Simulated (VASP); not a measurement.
A convergence study with VASP on Pd (fcc): one setting is varied, all else stays as given below, so the limit is that of these other settings. The cell's lengths are 1 % over those of the tabulated start, so it is off equilibrium.

```
Pd
1.0
    0.00000     1.96445     1.96445
    1.96445     0.00000     1.96445
    1.96445     1.96445     0.00000
Pd
1
Direct
  0.00000   0.00000   0.00000
```

Level of theory: LDA (Ceperley-Alder, Perdew-Zunger), VASP's LDA PAW potentials (set 64) (plane waves; VASP). The tightest run used: 1000 eV cut-off, 18×18×18 Γ-centred mesh, first-order Methfessel-Paxton smearing of 0.10 eV, potentials Pd.

Question: The settings run are ENCUT = 150; ENCUT = 200; ENCUT = 250; ENCUT = 300; ENCUT = 350; ENCUT = 400; ENCUT = 450; ENCUT = 500; ENCUT = 550; ENCUT = 600; ENCUT = 650; ENCUT = 700; ENCUT = 750; ENCUT = 800; ENCUT = 850; ENCUT = 1000. From which on does the energy per atom stay within 0.002 eV/atom of the tightest run?

Answer: From ENCUT = 400 on: it is off by 0.0007 there and by no more than 0.002 in any finer run, while ENCUT = 350 is off by 0.0021.
| setting | E (eV/atom) | pressure (GPa) | plane waves | difference judged (eV/atom) |
|---|---|---|---|---|
| ENCUT = 150 | -5.1568 | -372.75 | 70 | 1.2970 |
| ENCUT = 200 | -6.3093 | -72.59 | 113 | 0.1445 |
| ENCUT = 250 | -6.4549 | -16.71 | 144 | 0.0011 |
| ENCUT = 300 | -6.4621 | -13.11 | 190 | 0.0083 |
| ENCUT = 350 | -6.4559 | -13.91 | 238 | 0.0021 |
| ENCUT = 400 | -6.4545 | -13.37 | 291 | 0.0007 |
| ENCUT = 450 | -6.4544 | -12.91 | 342 | 0.0006 |
| ENCUT = 500 | -6.4544 | -12.92 | 397 | 0.0006 |
| ENCUT = 550 | -6.4543 | -13.01 | 459 | 0.0005 |
| ENCUT = 600 | -6.4543 | -13.00 | 531 | 0.0005 |
| ENCUT = 650 | -6.4543 | -12.94 | 588 | 0.0005 |
| ENCUT = 700 | -6.4543 | -12.90 | 650 | 0.0005 |
| ENCUT = 750 | -6.4543 | -12.91 | 725 | 0.0005 |
| ENCUT = 800 | -6.4542 | -12.90 | 794 | 0.0004 |
| ENCUT = 850 | -6.4540 | -12.89 | 881 | 0.0002 |
| ENCUT = 1000 | -6.4538 | -12.90 | 1113 | 0.0000 |

The compound is Pd in the fcc structure. The cell was not relaxed at this level.
